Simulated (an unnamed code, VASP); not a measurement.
# Cross-check of CuO (Tenorite) between VASP and the unnamed code

Wanted: the spread between two codes on one cell, functional and k mesh. The cell is taken from a series of VASP runs on this material, whose earlier steps may have relaxed, scaled or displaced it; both programs get it as it stands.

Program: the unnamed code. Level of theory: plane waves, with VASP 6.6.1 beside it; relaxation of cell and atoms at LDA. Results are calculated unless marked as measured.

**1. The structure**

It takes space group C2/c (No. 15, monoclinic). The conventional cell has a = 4.233 Å, b = 3.811 Å, c = 5.069 Å, α = 90.00°, β = 90.56°, γ = 90.00°. Cu has 4 O at 1.90 to 1.91 Å nearest. Nearest to O lie 4 Cu at 1.90 to 1.91 Å. Farther neighbours and most contacts between anions are not listed.

Structure file:

```cif
data_structure
_symmetry_space_group_name_H-M 'P 1'
_symmetry_Int_Tables_number 1
_cell_length_a 2.8480
_cell_length_b 2.8480
_cell_length_c 5.0691
_cell_angle_alpha 90.419
_cell_angle_beta 90.419
_cell_angle_gamma 83.988
_cell_volume 40.89
loop_
_atom_site_label
_atom_site_type_symbol
_atom_site_fract_x
_atom_site_fract_y
_atom_site_fract_z
_atom_site_occupancy
Cu1 Cu 0.50000 0.00000 0.50000 1
Cu2 Cu 0.00000 0.50000 0.00000 1
O3 O 0.49739 0.50261 0.75000 1
O4 O 0.50261 0.49739 0.25000 1
```

**2. The unnamed code: relaxation of cell and atoms, LDA**

The unnamed code runs on its default PAW (the set named soft_2) files.

The relaxed volume is the usual yardstick between codes: its relative difference is about their pressure difference at one cell divided by the bulk modulus.

Input file input.yaml:

```yaml
crystal:
  lattice:
    - [2.1111445625, -1.9054501549, 0.1529359444]
    - [2.1111445625, 1.9054501549, 0.1529359444]
    - [-0.4159723442, 0.0, 5.0519703241]
  atoms:
    - { symbol: Cu, position: [0.5, 0.0, 0.5], spin: 0.6 }
    - { symbol: Cu, position: [0.0, 0.5, 0.0], spin: -0.6 }
    - { symbol: O, position: [0.497393474, 0.502606526, 0.75] }
    - { symbol: O, position: [0.502606526, 0.497393474, 0.25] }
hamiltonian:
  xc: lda
  pseudopotentials: { kind: paw }
magnetization:
  spin_polarized: true
kpoints:
  mp_grid: { grid: [8, 8, 4] }
scf:
  occupations: { method: gaussian, width: 0.03 }
relax:
  f_tol: 0.01
  max_steps: 60
  cell: { stress_tol: 0.05 }
output:
  forces: true
  stress: true
```

Launch:

```bash
$ dft run input.yaml --threads 4 --pin off --max-ram 9216MiB --backend cpu --events-out ev --progress --plain --runs-dir out
```

Numbers of over 12 decimals in the logs are rounded to 6 here.

What it wrote:

```text
Engine: dft, aarch64-unknown-linux-gnu
Pseudopotentials: kind: paw
Pseudopotential: Cu, paw, valence charge 19, recommended cutoff 420 eV (normal), Cu.paw
Pseudopotential: O, paw, valence charge 6, recommended cutoff 420 eV (normal), O.paw
Functional definition: SPW92
  exchange = slater_x
  correlation = pw_c
Crystal: 4 atoms, lattice volume = 40.887 Å³
Basis set: ecut = 420 eV, 799 PW (Γ)
Bands: 31, of which v1, the nominal top of the filled ones, is band 25 counted from 1 (24 counted from 0)
Symmetry: 2 space group operations
Space group: P-1 (ITA 2), of the structure as read, at distance tolerance 3.4e-5 Å
Magnetic group: BNS 15.89 (UNI 96), of the structure as read, at distance tolerance 3.4e-5 Å
k-points: 132 of 256
Non-local potential: Cu, projectors of the file, l = 0: 3, l = 1: 2, l = 2: 3, l = 3: 1
Non-local potential: O, projectors of the file, l = 0: 2, l = 1: 2, l = 2: 1
PAW form: soft (Blöchl's): semilocal exchange-correlation on the pseudo side does not see the compensation charge
PAW frozen core: Cu, regenerated for the run's functional, and the local potential with it (the file was generated under x = pbe(κ = 0.804, μ = 0.219515), c = pbe(β = 0.066725))
PAW frozen core: O, regenerated for the run's functional, and the local potential with it (the file was generated under x = pbe(κ = 0.804, μ = 0.219515), c = pbe(β = 0.066725))
PAW one-centre angular grid: Cu, 590 points (default); XC on 64 Gauss nodes
PAW one-centre angular grid: O, 110 points (default); XC on 64 Gauss nodes
Initial density: superposition of atomic densities (chi_scale 0.1, normalization cell, long waves kept (reshape's long-wave potential 0.00 eV rms))
Starting moments: Σ|m| = 1.2 μB on 2 of 4 sites
Starting magnetic order: altermagnet, d-wave, bulk spin-momentum locking; spin-degenerate plane through Γ normal to [1 -1 0] of the run's lattice
Initial wavefunctions: pseudopotential atomic-orbital guess
Functional: x = slater, c = lda
iter 1 solved again at ethr=8.19e-4 eV; its pass at ethr=3.10e-3 eV (dr2=4.09e-1 eV) is discarded
SCF iter   1: F=—  HF=-14219.016605 eV  |F-HF|=—  |Δ(HF+E_count)|=         —  Δρ=5.62e-2 (↑5.62e-2 ↓5.62e-2)  dr2=4.12e-1  dr2_m=8.23e-1  M=-0.000 μB ∫|m|=0.372 μB  β_m=0.30  ethr=8.19e-4  ⟨swp⟩=1.1  Hψ=39490  notcnv=0
preconditioner: auto → Kerker (q_TF=auto, 2.821 Å⁻¹)  [metal: Δε(μ)=0.003 eV  Ē_g=12.641 eV  σ=0.030 eV  W_gap=0.06  n_scr=16 (ndim 8)  ℏωp=33.9 eV  f_vac=0.000  D(μ)=1.51/eV (n_scr^D=16)]
spin=Collinear: Kerker preconditioning applied to the charge; magnetization (m = ρ↑ − ρ↓) channel mixes plain (no charge-response kernel on spin).
SCF iter   2: F=—  HF=-14219.152057 eV  |F-HF|=—  |Δ(HF+E_count)|=   1.35e-1  Δρ=4.13e-2 (↑4.13e-2 ↓4.13e-2)  dr2=2.12e-1  dr2_m=4.49e-1  M=-0.000 μB ∫|m|=0.343 μB  β_m=0.30  ethr=8.19e-4  ⟨swp⟩=2.0  Hψ=9840  notcnv=0  defer=2
SCF iter   3: F=—  HF=-14219.310141 eV  |F-HF|=—  |Δ(HF+E_count)|=   1.58e-1  Δρ=2.70e-2 (↑2.70e-2 ↓2.70e-2)  dr2=6.09e-2  dr2_m=2.46e-1  M=-0.000 μB ∫|m|=0.318 μB  β_m=0.30  ethr=4.23e-4  ⟨swp⟩=2.1  Hψ=14941  notcnv=0  defer=302
SCF iter   4: F=—  HF=-14219.315835 eV  |F-HF|=—  |Δ(HF+E_count)|=   5.69e-3  Δρ=2.03e-2 (↑2.03e-2 ↓2.03e-2)  dr2=5.07e-3  dr2_m=1.53e-1  M=0.000 μB ∫|m|=0.276 μB  β_m=0.30  ethr=1.22e-4  ⟨swp⟩=2.8  Hψ=13058  notcnv=0  defer=360
SCF iter   5: F=—  HF=-14219.319616 eV  |F-HF|=—  |Δ(HF+E_count)|=   3.78e-3  Δρ=1.60e-2 (↑1.60e-2 ↓1.60e-2)  dr2=1.51e-3  dr2_m=9.46e-2  M=-0.000 μB ∫|m|=0.246 μB  β_m=0.30  ethr=1.01e-5  ⟨swp⟩=2.6  Hψ=11420  notcnv=0  defer=360
SCF iter   6: F=—  HF=-14219.329169 eV  |F-HF|=—  |Δ(HF+E_count)|=   9.55e-3  Δρ=1.26e-2 (↑1.25e-2 ↓1.26e-2)  dr2=1.97e-4  dr2_m=5.90e-2  M=0.000 μB ∫|m|=0.221 μB  β_m=0.30  ethr=3.02e-6  ⟨swp⟩=2.0  Hψ=15628  notcnv=0  defer=360
SCF iter   7: F=—  HF=-14219.332702 eV  |F-HF|=—  |Δ(HF+E_count)|=   3.53e-3  Δρ=1.01e-2 (↑1.01e-2 ↓9.94e-3)  dr2=2.30e-4  dr2_m=3.74e-2  M=-0.000 μB ∫|m|=0.199 μB  β_m=0.30  ethr=3.94e-7  ⟨swp⟩=2.0  Hψ=14604  notcnv=0  defer=360
SCF iter   8: F=—  HF=-14219.334715 eV  |F-HF|=—  |Δ(HF+E_count)|=   2.01e-3  Δρ=8.18e-3 (↑7.80e-3 ↓8.18e-3)  dr2=1.04e-4  dr2_m=2.39e-2  M=0.001 μB ∫|m|=0.181 μB  β_m=0.30  ethr=3.94e-7  ⟨swp⟩=2.0  Hψ=11598  notcnv=0  defer=360
Mixer restart at iter 8: flushing history
spin-set hold released at iteration 8 (site moments contracting): the magnetisation degrees of freedom join the quasi-Newton model from the next iteration; the mixer history was flushed
SCF iter   9: F=—  HF=-14219.336063 eV  |F-HF|=—  |Δ(HF+E_count)|=   1.35e-3  Δρ=6.72e-3 (↑6.72e-3 ↓6.25e-3)  dr2=9.36e-5  dr2_m=1.58e-2  M=-0.001 μB ∫|m|=0.165 μB  β_m=0.52  ethr=2.07e-7  ⟨swp⟩=1.8  Hψ=11197  notcnv=0  defer=360
SCF iter  10: F=—  HF=-14219.342471 eV  |F-HF|=—  |Δ(HF+E_count)|=   6.41e-3  Δρ=8.57e-3 (↑3.91e-3 ↓8.57e-3)  dr2=4.74e-2  dr2_m=2.20e-3  M=0.014 μB ∫|m|=0.096 μB  β_m=0.25  ethr=1.87e-7  ⟨swp⟩=2.5  Hψ=16951  notcnv=0  defer=360  recentre
SCF iter  11: F=—  HF=-14219.338569 eV  |F-HF|=—  |Δ(HF+E_count)|=   3.90e-3  Δρ=3.06e-3 (↑3.06e-3 ↓2.62e-3)  dr2=6.20e-5  dr2_m=3.02e-3  M=-0.001 μB ∫|m|=0.111 μB  β_m=0.70  ethr=1.87e-7  ⟨swp⟩=2.9  Hψ=18268  notcnv=0  defer=360
[...]
relax step   5: F+E_penalty+E_count = -14219.34527225 eV  Δ(F+E_penalty+E_count) = -1.202e-4 eV  max|allowed force component| = 2.948e-4 eV/Å  Δτ_max = 0.0005 Å  P = -0.005 GPa  Ω = 40.987 Å³  energy of the carried Pulay correction = -7.456e-4 eV  (15 SCF iters, accepted)
relax step   6: F+E_penalty+E_count = -14219.34850789 eV  Δ(F+E_penalty+E_count) = -3.236e-3 eV  max|allowed force component| = 2.349e-4 eV/Å  Δτ_max = 0.0000 Å  P = +0.092 GPa  Ω = 40.987 Å³  stress off target by 4.35e-1 GPa  SCF on the basis re-selected at this cell (its energy is not comparable with the rows above)  (10 SCF iters)
relax step   7: F+E_penalty+E_count = -14219.34936353 eV  Δ(F+E_penalty+E_count) = -8.556e-4 eV  max|allowed force component| = 1.404e-3 eV/Å  Δτ_max = 0.0008 Å  P = +0.098 GPa  Ω = 41.014 Å³  energy of the carried Pulay correction = -1.457e-4 eV  (8 SCF iters, dr2 threshold 4.00e-7 eV, accepted)
relax step   8: F+E_penalty+E_count = -14219.34927503 eV  Δ(F+E_penalty+E_count) = +8.849e-5 eV  max|allowed force component| = 5.842e-4 eV/Å  Δτ_max = 0.0006 Å  P = +0.025 GPa  Ω = 41.034 Å³  energy of the carried Pulay correction = -2.555e-4 eV  (6 SCF iters, dr2 threshold 4.44e-8 eV, accepted)
relax step   9: F+E_penalty+E_count = -14219.34925585 eV  Δ(F+E_penalty+E_count) = +1.918e-5 eV  max|allowed force component| = 1.781e-4 eV/Å  Δτ_max = 0.0011 Å  P = +0.002 GPa  Ω = 41.038 Å³  energy of the carried Pulay correction = -2.794e-4 eV  (6 SCF iters, dr2 threshold 9.37e-9 eV, accepted)
relax step  10: F+E_penalty+E_count = -14219.34989152 eV  Δ(F+E_penalty+E_count) = -6.357e-4 eV  max|allowed force component| = 7.623e-5 eV/Å  Δτ_max = 0.0000 Å  P = +0.017 GPa  Ω = 41.038 Å³  stress off target by 1.55e-1 GPa  SCF on the basis re-selected at this cell (its energy is not comparable with the rows above)  (8 SCF iters)
relax step  11: F+E_penalty+E_count = -14219.35004572 eV  Δ(F+E_penalty+E_count) = -1.542e-4 eV  max|allowed force component| = 3.372e-5 eV/Å  Δτ_max = 0.0006 Å  P = +0.011 GPa  Ω = 41.043 Å³  energy of the carried Pulay correction = -2.885e-5 eV  (6 SCF iters, dr2 threshold 5.99e-8 eV, accepted)
relax step  12: F+E_penalty+E_count = -14219.35016734 eV  Δ(F+E_penalty+E_count) = -1.216e-4 eV  max|allowed force component| = 3.882e-5 eV/Å  Δτ_max = 0.0000 Å  P = +0.012 GPa  Ω = 41.043 Å³  stress off target by 8.88e-2 GPa  SCF on the basis re-selected at this cell (its energy is not comparable with the rows above)  (8 SCF iters)
relax step  13: F+E_penalty+E_count = -14219.35018669 eV  Δ(F+E_penalty+E_count) = -1.935e-5 eV  max|allowed force component| = 9.412e-5 eV/Å  Δτ_max = 0.0003 Å  P = -0.006 GPa  Ω = 41.050 Å³  energy of the carried Pulay correction = -3.599e-5 eV  (7 SCF iters, dr2 threshold 1.97e-8 eV, accepted)
relax step  14: F+E_penalty+E_count = -14219.35021327 eV  Δ(F+E_penalty+E_count) = -2.658e-5 eV  max|allowed force component| = 1.084e-4 eV/Å  Δτ_max = 0.0000 Å  P = -0.005 GPa  Ω = 41.050 Å³  stress off target by 3.72e-2 GPa  SCF on the basis re-selected at this cell (its energy is not comparable with the rows above)  (6 SCF iters)
basis re-selected at this cell: Δ(F+E_penalty+E_count) = -2.658e-5 eV, ΔP = +0.001 GPa vs the last step (what re-selecting the basis moved, of the pressure what is left beyond the Pulay correction that the steps carried, after the strain that the cell walked since its last selection, with what the two solves' SCF thresholds leave and, on support functions, any second-order correction that the steps lacked; it is no m [...]
SCF converged after 6 iterations
Magnetization: 0.0000 μB (25.0000 up, 25.0000 down)
Absolute magnetization: 0.0000 μB (∫|ρ↑−ρ↓|, with the PAW one-centre terms)
Spin contamination: 0.0000 ħ² per cell (⟨S²⟩ above its minimum at these occupations)
Per-site moments (μB) at R_I (Å): [(-3.3997783846195276e-7, 0.785393), (3.543992996071578e-7, 0.785394), (3.784451643367027e-9, 0.785393), (3.7844516394592815e-9, 0.785393)]
Free energy (F): -14219.350213 eV
Harris-Foulkes:  -14219.350213 eV  (|F-HF|=2.55e-11)
Internal energy: -14219.349070 eV  (E = F + TS)
E sigma→0 (E₀):  -14219.349642 eV
Entropy (-TS):   -0.001143 eV (-0.286 meV/atom)
Fermi energy:    11.916397 eV
--- Per-component energies (eV) ---
  E_band       = -884.214904
  E_kinetic    = 943.840198
  E_local      = -9877.043872  (includes V_loc(G=0)·N_el)
  E_nonlocal   = 886.573206
  E_hartree    = 4271.212631
  E_xc         = -321.550262
  E_vxc        = -415.417919  (∫ρ·V_xc dr)
  E_paw        = -3473.960696  (= ΣΔE_a)
  E_vpaw       = -964.597338  (= ΣTr[D̂ρ^β])
  E_aug_tail   = 0.005391  (compensation charges beyond the density's cutoff)
  E_ewald      = -6649.518830
  E_core_change = 1.093163  (= ΣΔE_core)
  E_smearing   = -0.001143  (= −TS)
  E_closure    = 0.000000  (closes the sum)
  Σ components = -14219.350213   (vs F -14219.350213, Δ=0.00e0)
--- Forces (eV/Å), atoms counted from 1 ---
  atom   1  Cu     0.00000000     0.00000000     0.00000000
  atom   2  Cu     0.00000000     0.00000000     0.00000000
  atom   3  O     -0.00000134     0.00010844    -0.00000725
  atom   4  O      0.00000134    -0.00010844     0.00000725
  max |Σ_I F_I| component: 0.00e0 eV/Å
--- Stress (GPa, compression-positive) ---
       -0.037157       0.000243      -0.000349
        0.000243       0.025643       0.000039
       -0.000349       0.000039      -0.004679
  P = ⅓ Tr σ = -0.0054 GPa (-0.054 kbar)
--- Relaxed structure (10 steps of the walk, 9 accepted, 4 SCFs on fresh bases) ---
  F+E_penalty+E_count = -14219.35021327 eV   max|allowed force component| = 1.084e-4 eV/Å   (the final SCF, on the basis selected at the relaxed cell)
  cell:  # Å, volume = 41.0499 Å³
    - [2.015671, -2.011921, 0.155695]
    - [2.015664, 2.011913, 0.155689]
    - [-0.389056, -6.228662090089132e-6, 5.031144]
  atoms:
    - { symbol: Cu, position: [0.5, 3.469446951953614e-17, 0.5] }
    - { symbol: Cu, position: [-5.941427905220564e-17, 0.5, 1.734723475976807e-18] }
    - { symbol: O, position: [0.499981, 0.500020, 0.750000] }
    - { symbol: O, position: [0.500019, 0.499980, 0.250000] }
```

Run time: 62 s. Hardware: 4 threads of Arm Neoverse V1, shared host; peak memory 0.51 GiB; 4 min of CPU time.

[end of part 1 of 2]

[Lines on the potential files, build, host, timing and source positions are cut from VASP's logs without a mark.]

[Logs are printed without paths, hosts, clocks, repeated set-up lines and the standing remarks that a program may print on its own settings, such as how far it seeks lower states.]

[Hosts, paths, dates, database ids (printed as entryN), source tags and the programs' standing remarks are cut or masked in the printed files.]
